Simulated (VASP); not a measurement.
Method: LDA (Ceperley-Alder, Perdew-Zunger), VASP's LDA PAW potentials (set 64) (plane waves; VASP 6.6.1).

VASP input:

KPOINTS:
```
Automatic mesh
0
Gamma
4 4 4
0 0 0
```

File POSCAR:
```
BaAg2GeS4
1
   -3.4311250000     3.4311250000     4.1508850000
    3.4311250000    -3.4311250000     4.1508850000
    3.4311250000     3.4311250000    -4.1508850000
Ba Ag Ge S
1 2 1 4
Direct
  0.0000000000   0.0000000000   0.0000000000
  0.2500000000   0.7500000000   0.5000000000
  0.7500000000   0.2500000000   0.5000000000
  0.5000000000   0.5000000000   0.0000000000
  0.1555300000   0.1555300000   0.6221200000
  0.8444700000   0.4665900000   0.0000000000
  0.5334100000   0.5334100000   0.3778800000
  0.4665900000   0.8444700000   0.0000000000
```

### INCAR
```
PREC = Accurate
LWAVE = F
NELM = 100   ! most electronic steps
LCHARG = F
SIGMA = 0.02
ENCUT = 300
ALGO = Normal
LASPH = T   ! aspherical one-centre terms
EDIFF = 1E-6
LREAL = F   ! projection in real space or not
ISIF = 2   ! forces and stress, cell fixed
LMAXMIX = 4   ! l cut-off of mixed one-centre charges
SYSTEM = BaAg2GeS4
ISMEAR = -1   ! Fermi-Dirac
```

POTCAR, in this order: Ba_sv Ag Ge_d S (LDA.64 set). Program: vasp_std.

Task: What will the output report for the number of irreducible k-points (NKPTS), largest plane-wave count, number of space-group operations, FFT grid (NGX, NGY, NGZ)?

Result: 
- number of irreducible k-points (NKPTS): 13
- largest plane-wave count: 2328
- number of space-group operations: 8
- FFT grid (NGX, NGY, NGZ): 36 × 36 × 36

The structure comes from a computed database's BaAg2GeS4 entry; how it stands against other phases isn't given here. The cell was not relaxed at this level. The run is one of a series of settings (GGA removed, POTCAR Ba_sv Ag Ge_d S (LDA.64 set) against the base run), some of them coarse on purpose.
